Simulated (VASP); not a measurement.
Calculation: PBE GGA, VASP's PBE PAW potentials (set 64) (plane waves; VASP 6.6.1).

VASP input:

**INCAR**
```
# general
SYSTEM =Ni3Al(111) slab
PREC   =Normal
ENCUT  =400
LREAL  =Auto
LASPH  =.TRUE.

# electronic loop
EDIFF  =1E-6
NELM   =100
NELMIN =4
ALGO   =Normal
LMAXMIX=4

# smearing
ISMEAR =1
SIGMA  =0.1

# functional
GGA    =PE

# spin
ISPIN  =2
MAGMOM =5*0.0 15*0.5

# output
LWAVE  =.FALSE.
LCHARG =.FALSE.
LORBIT =11
LVHAR  =.TRUE.

# other
LDIPOL =.TRUE.
IDIPOL =3
DIPOL  =0.5 0.5 0.5
```

**POSCAR**
```
Ni3Al(111) slab
1
    5.0443603555     0.0000000000     0.0000000000
   -2.5221801777     4.3685443844     0.0000000000
    0.0000000000     0.0000000000    25.2837399764
Al Ni
5 15
Direct
  0.3333330000   0.6666670000   0.3362969573
  0.6666670000   0.3333330000   0.4191736821
  0.0000000000   0.0000000000   0.5000000000
  0.3333330000   0.6666670000   0.5808263179
  0.6666670000   0.3333330000   0.6637030427
  0.8335685047   0.1664314953   0.3395435980
  0.8335685047   0.6671380093   0.3395435980
  0.3328619907   0.1664314953   0.3395435980
  0.1673989528   0.8326010472   0.4189352306
  0.1673989528   0.3347969058   0.4189352306
  0.6652030942   0.8326010472   0.4189352306
  0.5000000000   0.5000000000   0.5000000000
  0.5000000000   0.0000000000   0.5000000000
  0.0000000000   0.5000000000   0.5000000000
  0.8326010472   0.1673989528   0.5810647694
  0.8326010472   0.6652030942   0.5810647694
  0.3347969058   0.1673989528   0.5810647694
  0.1664314953   0.8335685047   0.6604564020
  0.1664314953   0.3328619907   0.6604564020
  0.6671380093   0.8335685047   0.6604564020
```

### KPOINTS
```
Automatic mesh
0
Gamma
6 6 1
0 0 0
```

POTCAR, in this order: Al Ni (PBE.64 set). Program: vasp_std. Read from the step before: WAVECAR.

What VASP printed:

### OSZICAR
```
       N       E                     dE             d eps       ncg     rms          rms(c)
DAV:   1    -0.104375946605E+03   -0.10438E+03   -0.20953E-04  4068   0.230E-01    0.118E-01
DAV:   2    -0.104378950240E+03   -0.30036E-02   -0.91195E-03  3927   0.155E+00    0.741E-01
DAV:   3    -0.104375771240E+03    0.31790E-02   -0.65280E-03  3560   0.136E+00    0.120E-01
DAV:   4    -0.104375844838E+03   -0.73597E-04   -0.39707E-04  4156   0.239E-01    0.126E-02
DAV:   5    -0.104375859199E+03   -0.14361E-04   -0.36982E-05  3046   0.365E-02    0.468E-03
DAV:   6    -0.104375860555E+03   -0.13564E-05   -0.87421E-07  1697   0.844E-03    0.207E-03
DAV:   7    -0.104375860590E+03   -0.34353E-07   -0.31419E-07  1659   0.321E-03
   1 F= -.10437586E+03 E0= -.10437607E+03  d E =0.620177E-03  mag=     3.3018
```

OUTCAR:
```
------------------------ aborting loop because EDIFF is reached ----------------------------------------
  FORCE on cell =-STRESS in cart. coord.  units (eV):
  Direction    XX          YY          ZZ          XY          YZ          ZX
  --------------------------------------------------------------------------------------
  Total       -5.1823309     -5.1823313     -0.2580063     -0.0000000      0.0000000     -0.0000000
  in kB      -14.9022399    -14.9022411     -0.7419194     -0.0000000      0.0000000     -0.0000000
  external PRESSURE =     -10.1821334 kB  Pullay stress =       0.0000000 kB
  volume of cell :      557.17
      direct lattice vectors                 reciprocal lattice vectors
     5.044360356  0.000000000  0.000000000     0.198241190  0.114454600  0.000000000
    -2.522180178  4.368544384  0.000000000     0.000000000  0.228909200  0.000000000
     0.000000000  0.000000000 25.283739976     0.000000000  0.000000000  0.039551111
 POSITION                                       TOTAL-FORCE (eV/Angst)
 -----------------------------------------------------------------------------------
     -0.00000      2.91236      8.50284         0.000000     -0.000000      0.029408
      2.52218      1.45618     10.59828         0.000000     -0.000000     -0.017003
      0.00000      0.00000     12.64187         0.000000     -0.000000      0.000000
     -0.00000      2.91236     14.68546         0.000000     -0.000000      0.017003
      2.52218      1.45618     16.78090         0.000000     -0.000000     -0.029408
      3.78505      0.72706      8.58493        -0.001894      0.001093      0.010451
      2.52218      2.91442      8.58493        -0.000000     -0.002187      0.010451
      1.25931      0.72706      8.58493         0.001894      0.001093      0.010451
     -1.25555      3.63725     10.59225        -0.018094      0.010447     -0.000399
      0.00000      1.46258     10.59225        -0.000000     -0.020893     -0.000399
      1.25555      3.63725     10.59225         0.018094      0.010447     -0.000399
      1.26109      2.18427     12.64187         0.000000     -0.000000      0.000000
      2.52218      0.00000     12.64187         0.000000     -0.000000      0.000000
     -1.26109      2.18427     12.64187         0.000000     -0.000000      0.000000
      3.77773      0.73129     14.69149         0.018094     -0.010447      0.000399
      2.52218      2.90597     14.69149         0.000000      0.020893      0.000399
      1.26663      0.73129     14.69149        -0.018094     -0.010447      0.000399
     -1.26287      3.64148     16.69881         0.001894     -0.001093     -0.010451
      0.00000      1.45412     16.69881         0.000000      0.002187     -0.010451
      1.26287      3.64148     16.69881        -0.001894     -0.001093     -0.010451
 -----------------------------------------------------------------------------------
    total drift:                               -0.000000      0.000000      0.000000
  FREE ENERGIE OF THE ION-ELECTRON SYSTEM (eV)
  ---------------------------------------------------
  free  energy   TOTEN  =      -104.3758605897 eV

  energy  without entropy=     -104.3764807667  energy(sigma->0) =     -104.37606732

 total charge

# of ion       s       p       d       tot
------------------------------------------
    1        0.436   0.356   0.000   0.792
    2        0.406   0.396   0.000   0.802
    3        0.406   0.395   0.000   0.801
    4        0.406   0.396   0.000   0.802
    5        0.436   0.356   0.000   0.792
    6        0.480   0.398   8.377   9.255
    7        0.480   0.398   8.377   9.255
    8        0.480   0.398   8.377   9.255
    9        0.491   0.513   8.381   9.385
   10        0.491   0.513   8.381   9.385
   11        0.491   0.513   8.381   9.385
   12        0.493   0.519   8.375   9.386
   13        0.493   0.519   8.375   9.386
   14        0.493   0.519   8.375   9.386
   15        0.491   0.513   8.381   9.385
   16        0.491   0.513   8.381   9.385
   17        0.491   0.513   8.381   9.385
   18        0.480   0.398   8.377   9.255
   19        0.480   0.398   8.377   9.255
   20        0.480   0.398   8.377   9.255
--------------------------------------------------
tot          9.393   8.916 125.675 143.983

 magnetization (x)

# of ion       s       p       d       tot
------------------------------------------
    1       -0.003  -0.009   0.000  -0.011
    2       -0.001  -0.008   0.000  -0.008
    3       -0.002  -0.008   0.000  -0.011
    4       -0.001  -0.008   0.000  -0.008
    5       -0.003  -0.009   0.000  -0.011
    6       -0.001  -0.006   0.213   0.206
    7       -0.001  -0.006   0.213   0.206
    8       -0.001  -0.006   0.213   0.206
    9       -0.004  -0.012   0.278   0.262
   10       -0.004  -0.012   0.278   0.262
   11       -0.004  -0.012   0.278   0.262
   12       -0.003  -0.011   0.266   0.253
   13       -0.003  -0.011   0.266   0.253
   14       -0.003  -0.011   0.266   0.253
   15       -0.004  -0.012   0.278   0.262
   16       -0.004  -0.012   0.278   0.262
   17       -0.004  -0.012   0.278   0.262
   18       -0.001  -0.006   0.213   0.206
   19       -0.001  -0.006   0.213   0.206
   20       -0.001  -0.006   0.213   0.206
--------------------------------------------------
tot         -0.047  -0.180   3.743   3.516
```
(Selected blocks of OUTCAR.)

The cell is a thin slab with vacuum, built from Ni3Al (L1_2): (111) face.
